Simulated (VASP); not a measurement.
A convergence study with VASP on LiCl (rock salt): one setting is varied, all else stays as given below, so the limit is that of these other settings. The cell's lengths are 1 % over those of the tabulated start and one atom is moved, so it is off equilibrium.

```
LiCl
1.0
    0.00000     2.59570     2.59570
    2.59570     0.00000     2.59570
    2.59570     2.59570     0.00000
Li Cl
1 1
Cartesian
  0.00000   0.00000   0.00000
  2.65630   2.59570   2.59570
```

Computed with PBE GGA, VASP's PBE PAW potentials (set 64) (plane waves; VASP). The tightest run used: 1000 eV cut-off, 10×10×10 Γ-centred mesh, Gaussian smearing of 0.050 eV, potentials Li_sv Cl.

Gaps are read on the run's mesh, which can miss a band edge.

```tsv
setting	E (eV/atom)	pressure (GPa)	gap on the mesh (eV)	plane waves
ENCUT = 250	-4.5997	-5.65	6.660	332
ENCUT = 350	-3.7805	-2.63	6.403	534
ENCUT = 450	-3.6961	-1.07	6.167	769
```

**Question.** These are the cheaper rows. Estimate the results at ENCUT = 1000, and how far the last row shown lies from them.

**Answer.** 
```tsv
quantity	tightest run	last row shown is off by
E (eV/atom)	-3.6902	-0.0059
pressure (GPa)	-0.73	-0.34
gap on the mesh (eV)	6.129	0.037
```

Left out are rungs that failed or repeat a setting and relaxations that didn't move; long series are thinned to 24 rows.

The compound is LiCl in the rock salt structure. The cell was not relaxed at this level, it is distorted from the ideal structure.
